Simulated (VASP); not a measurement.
Method: SCAN meta-GGA, VASP's PBE PAW potentials (set 64) (plane waves; VASP).

VASP ran on this input.

INCAR:
```
SYSTEM=MgSe
PREC=Accurate; ENCUT=520; LREAL=.FALSE.
LASPH=.TRUE.
EDIFF=1E-7; NELM=100; ALGO=Normal
LMAXMIX=4; LMIXTAU=.TRUE.
ISMEAR=0; SIGMA=0.05
METAGGA=SCAN
ISIF=2
LWAVE=.FALSE.; LCHARG=.FALSE.
```

File KPOINTS:
```
K-points
0
G
 8 8 8
```

### POSCAR
```
MgSe
1
    0.0000000000     2.6998339075     2.6998339075
    2.6998339075     0.0000000000     2.6998339075
    2.6998339075     2.6998339075     0.0000000000
Mg Se
1 1
Direct
  1.0000000000   1.0000000000   0.0000000000
  0.5000000000   0.5000000000   0.5000000000
```

POTCAR, in this order: Mg Se (PBE.64 set). Program: vasp_std.

What VASP printed:

**OUTCAR**
```
 ion  position               nearest neighbor table
   1  0.000  0.000  0.000-   2 2.70   2 2.70   2 2.70   2 2.70   2 2.70   2 2.70
   2  0.500  0.500  0.500-   1 2.70   1 2.70   1 2.70   1 2.70   1 2.70   1 2.70
  LATTYP: Found a face centered cubic cell.
 ALAT       =     5.3996678150
 Subroutine PRICEL returns:
 Original cell was already a primitive cell.
 Subroutine GETGRP returns: Found 48 space group operations
The static configuration has the point symmetry O_h .
The dynamic configuration has the point symmetry O_h .
 Subroutine INISYM returns: Found 48 space group operations
 Subroutine IBZKPT returns following result:
 Found     29 irreducible k-points:

 Following reciprocal coordinates:
            Coordinates               Weight
  0.000000  0.000000  0.000000      1.000000
  0.125000  0.000000  0.000000      8.000000
  0.250000  0.000000  0.000000      8.000000
  0.375000  0.000000  0.000000      8.000000
  0.500000  0.000000  0.000000      4.000000
  0.125000  0.125000  0.000000      6.000000
  0.250000  0.125000  0.000000     24.000000
  0.375000  0.125000  0.000000     24.000000
  0.500000  0.125000  0.000000     24.000000
...
```

### OSZICAR
```
       N       E                     dE             d eps       ncg     rms          rms(c)
DAV:   1     0.212037225716E+01    0.21204E+01   -0.36660E+03   480   0.822E+02
DAV:   2    -0.283097927446E+02   -0.30430E+02   -0.29433E+02   608   0.103E+02
DAV:   3    -0.292828847702E+02   -0.97309E+00   -0.97309E+00   552   0.255E+01
DAV:   4    -0.292863318511E+02   -0.34471E-02   -0.34471E-02   728   0.176E+00
DAV:   5    -0.292863353029E+02   -0.34518E-05   -0.34518E-05   552   0.449E-02    0.315E+00
DAV:   6    -0.275840357293E+02    0.17023E+01   -0.91954E-01   544   0.730E+00    0.218E+00
DAV:   7    -0.277044850467E+02   -0.12045E+00   -0.30150E-01   464   0.688E+00    0.954E-01
DAV:   8    -0.278374344889E+02   -0.13295E+00   -0.29605E-01   496   0.504E+00    0.652E-01
DAV:   9    -0.278039843703E+02    0.33450E-01   -0.87679E-02   464   0.351E+00    0.315E-01
DAV:  10    -0.278977890463E+02   -0.93805E-01   -0.44306E-02   464   0.248E+00    0.983E-02
DAV:  11    -0.279008665299E+02   -0.30775E-02   -0.54556E-03   496   0.129E+00    0.631E-02
DAV:  12    -0.279013895952E+02   -0.52307E-03   -0.74068E-03   464   0.130E+00    0.513E-02
DAV:  13    -0.279031886656E+02   -0.17991E-02   -0.21893E-03   464   0.712E-01    0.197E-02
DAV:  14    -0.279031112794E+02    0.77386E-04   -0.19245E-04   496   0.189E-01    0.695E-03
DAV:  15    -0.279030764085E+02    0.34871E-04   -0.27224E-05   512   0.817E-02    0.410E-03
DAV:  16    -0.279031000495E+02   -0.23641E-04   -0.10374E-05   480   0.503E-02    0.206E-03
DAV:  17    -0.279031068355E+02   -0.67860E-05   -0.24268E-06   544   0.236E-02    0.835E-04
DAV:  18    -0.279031086297E+02   -0.17941E-05   -0.10530E-07   584   0.540E-03    0.225E-04
DAV:  19    -0.279031074097E+02    0.12199E-05   -0.82907E-08   512   0.504E-03    0.252E-04
DAV:  20    -0.279031084766E+02   -0.10669E-05   -0.33335E-08   472   0.294E-03    0.207E-04
DAV:  21    -0.279031084606E+02    0.16016E-07   -0.34975E-09   256   0.998E-04
   1 F= -.27903108E+02 E0= -.27903108E+02  d E =-.601142E-16
```

### OUTCAR
```
------------------------ aborting loop because EDIFF is reached ----------------------------------------
  FORCE on cell =-STRESS in cart. coord.  units (eV):
  Direction    XX          YY          ZZ          XY          YZ          ZX
  --------------------------------------------------------------------------------------
  Total        0.5477474      0.5477474      0.5477474      0.0000000      0.0000000     -0.0000000
  in kB       22.2971693     22.2971693     22.2971693      0.0000000      0.0000000     -0.0000000
  external PRESSURE =      22.2971693 kB  Pullay stress =       0.0000000 kB
  volume of cell :       39.36
      direct lattice vectors                 reciprocal lattice vectors
     0.000000000  2.699833907  2.699833907    -0.185196578  0.185196578  0.185196578
     2.699833907  0.000000000  2.699833907     0.185196578 -0.185196578  0.185196578
     2.699833907  2.699833907  0.000000000     0.185196578  0.185196578 -0.185196578
 POSITION                                       TOTAL-FORCE (eV/Angst)
 -----------------------------------------------------------------------------------
      0.00000      0.00000      0.00000         0.000000     -0.000000      0.000000
      2.69983      2.69983      2.69983        -0.000000      0.000000     -0.000000
 -----------------------------------------------------------------------------------
    total drift:                                0.000000      0.000000      0.000000
  FREE ENERGIE OF THE ION-ELECTRON SYSTEM (eV)
  ---------------------------------------------------
  free  energy   TOTEN  =       -27.9031084606 eV

  energy  without entropy=      -27.9031084606  energy(sigma->0) =      -27.90310846
```
(Selected blocks of OUTCAR.)

The compound is MgSe in the rock salt structure. This cell is one point of a volume scan, at 0.97 of the reference volume.
